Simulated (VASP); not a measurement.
```yaml
crystal:
  lattice:
    - [0.00000, 2.43153, 2.43153]
    - [2.43153, 0.00000, 2.43153]
    - [2.43153, 2.43153, 0.00000]
  atoms:
    - { symbol: Eu, position: [0.00000, 0.00000, 0.00000] }
    - { symbol: O, position: [0.50000, 0.50000, 0.50000] }
```

Method: vdW-DF-cx, VASP's PBE PAW potentials (set 64) (plane waves; VASP). Run with 520 eV cut-off, 9×9×9 Γ-centred mesh, Gaussian smearing of 0.050 eV, potentials Eu_2 O.

The 4f electrons are frozen in the core of the lanthanide potential, so 4f levels, which can set the real gap, and their magnetism are missing.

Give the stress tensor in GPa (positive for a compressed cell).

```
4.11  0.00  0.00
0.00  4.11  0.00
0.00  0.00  4.11
```
The pressure is its mean diagonal, 4.11 GPa.

The compound is EuO in the rock salt structure. This cell is one point of a volume scan, at 0.97 of the reference volume.
